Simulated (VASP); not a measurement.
All values below come from rev-vdW-DF2, VASP's PBE PAW potentials (set 64) (plane waves; VASP 6.6.1).

VASP input:

**POSCAR**
```
GdN
1
    0.0000000000     2.4770096033     2.4770096033
    2.4770096033     0.0000000000     2.4770096033
    2.4770096033     2.4770096033     0.0000000000
Gd N
1 1
Direct
  0.0000000000   0.0000000000   0.0000000000
  0.5000000000   0.5000000000   0.5000000000
```

INCAR:
```
SYSTEM = GdN
PREC = Accurate
ENCUT = 520
EDIFF = 1E-7
NELM = 100
ALGO = Normal
LREAL = .FALSE.
LASPH = .TRUE.
ISMEAR = 0
SIGMA = 0.05
GGA = MK
PARAM1 = 0.1234568
PARAM2 = 0.7114
ZAB_VDW = -1.8867
LUSE_VDW = .TRUE.
AGGAC = 0.0
LMAXMIX = 6
LWAVE = .FALSE.
LCHARG = .FALSE.
LORBIT = 11
ICHARG = 11
```

KPOINTS:
```
k-points along high-symmetry lines
15
Line-mode
Reciprocal
  0.000000   0.000000   0.000000 ! GAMMA
  0.500000   0.000000   0.500000 ! X

  0.500000   0.000000   0.500000 ! X
  0.625000   0.250000   0.625000 ! U

  0.375000   0.375000   0.750000 ! K
  0.000000   0.000000   0.000000 ! GAMMA

  0.000000   0.000000   0.000000 ! GAMMA
  0.500000   0.500000   0.500000 ! L

  0.500000   0.500000   0.500000 ! L
  0.500000   0.250000   0.750000 ! W

  0.500000   0.250000   0.750000 ! W
  0.500000   0.000000   0.500000 ! X
```

POTCAR, in this order: Gd_3 N (PBE.64 set). Program: vasp_std. Read from the step before: CHGCAR.

Output of the run:

**OUTCAR**
```
 ion  position               nearest neighbor table
   1  0.000  0.000  0.000-   2 2.48   2 2.48   2 2.48   2 2.48   2 2.48   2 2.48
   2  0.500  0.500  0.500-   1 2.48   1 2.48   1 2.48   1 2.48   1 2.48   1 2.48
  LATTYP: Found a face centered cubic cell.
 ALAT       =     4.9540192066
 Subroutine PRICEL returns:
 Original cell was already a primitive cell.
 Subroutine GETGRP returns: Found 48 space group operations
The static configuration has the point symmetry O_h .
The dynamic configuration has the point symmetry O_h .
 Subroutine INISYM returns: Found 48 space group operations
   k-points           NKPTS =     90   k-points in BZ     NKDIM =     90   number of bands    NBANDS=     11
   number of dos      NEDOS =    301   number of ions     NIONS =      2
   total plane-waves  NPLWV =  21952
   dimension x,y,z NGX =    28 NGY =   28 NGZ =   28
   dimension x,y,z NGXF=    56 NGYF=   56 NGZF=   56
   ions per type =               1   1
   PREC   = accura    normal or accurate (medium, high low for compatibility)
   ISTART =      0    job   : 0-new  1-cont  2-samecut
   ICHARG =     11    charge: 1-file 2-atom 10-const
   ISPIN  =      1    spin polarized calculation?
   LNONCOLLINEAR =      F non collinear calculations
   LSORBIT =      F    spin-orbit coupling
   INIWAV =      1    electr: 0-lowe 1-rand  2-diag
   ENCUT  =  520.0 eV  38.22 Ry    6.18 a.u.   6.51  6.51  6.51*2*pi/ulx,y,z
...
```

File OSZICAR:
```
       N       E                     dE             d eps       ncg     rms          rms(c)
DAV:   1     0.437215877148E+02    0.43722E+02   -0.68317E+03  1996   0.118E+03
DAV:   2    -0.732308831773E+01   -0.51045E+02   -0.46417E+02  2343   0.226E+02
DAV:   3    -0.104595938703E+02   -0.31365E+01   -0.28604E+01  2855   0.404E+01
DAV:   4    -0.105457510226E+02   -0.86157E-01   -0.80771E-01  2612   0.466E+00
DAV:   5    -0.105478879906E+02   -0.21370E-02   -0.21213E-02  2482   0.682E-01
DAV:   6    -0.105479795863E+02   -0.91596E-04   -0.91508E-04  2723   0.881E-02
DAV:   7    -0.105479804222E+02   -0.83588E-06   -0.83630E-06  2550   0.111E-02
DAV:   8    -0.105479804479E+02   -0.25748E-07   -0.25213E-07  2349   0.157E-03
   1 F= -.10547980E+02 E0= -.10545765E+02  d E =-.443031E-02
```

### OUTCAR
```
 val. band max:        3.9699831427   @ k =   0.0000   0.0000   0.0000

 cond. band min:       3.9753438851   @ k =   0.5089   0.0179   0.5089



 k-point     1 :       0.0000    0.0000    0.0000
  band No.  band energies     occupation
      1     -15.7388      2.00000
      2     -15.7388      2.00000
      3     -15.7388      2.00000
      4      -8.8617      2.00000
      5       3.9700      1.10681
      6       3.9700      1.10681
      7       3.9700      1.10680
      8       6.9592      0.00000
      9       6.9592      0.00000
     10       6.9592      0.00000
     11       7.8164      0.00000

 k-point     2 :       0.0357    0.0000    0.0357
  band No.  band energies     occupation
      1     -15.7598      2.00000
      2     -15.7438      2.00000
      3     -15.7438      2.00000
      4      -8.8258      2.00000
      5       3.7741      2.00000
      6       3.9396      1.67961
      7       3.9396      1.67960
      8       6.8930      0.00000
      9       7.0489      0.00000
     10       7.0489      0.00000
     11       7.9188      0.00000

 k-point     3 :       0.0714    0.0000    0.0714
  band No.  band energies     occupation
      1     -15.8200      2.00000
      2     -15.7587      2.00000
      3     -15.7587      2.00000
      4      -8.7244      2.00000
      5       3.2999      2.00000
      6       3.8613      1.99867
      7       3.8613      1.99867
      8       6.7073      0.00000
      9       7.3033      0.00000
     10       7.3033      0.00000
     11       8.1213      0.00000

 k-point     4 :       0.1071    0.0000    0.1071
  band No.  band energies     occupation
      1     -15.9114      2.00000
      2     -15.7826      2.00000
      3     -15.7826      2.00000
      4      -8.5748      2.00000
      5       2.7328      2.00000
      6       3.7623      2.00000
      7       3.7623      2.00000
      8       6.4335      0.00000
      9       7.6897      0.00000
     10       7.6897      0.00000
...
```

The 4f electrons are frozen in the core of the lanthanide potential, so 4f levels, which can set the real gap, and their magnetism are missing. The density is held fixed in this step, so its total energy and stress have no physical meaning.

This run, without spin polarization, gives a metal: the top levels at Γ are only partly filled, and the few meV between the printed band edges are no gap.

The compound is GdN in the rock salt structure. It was relaxed first.
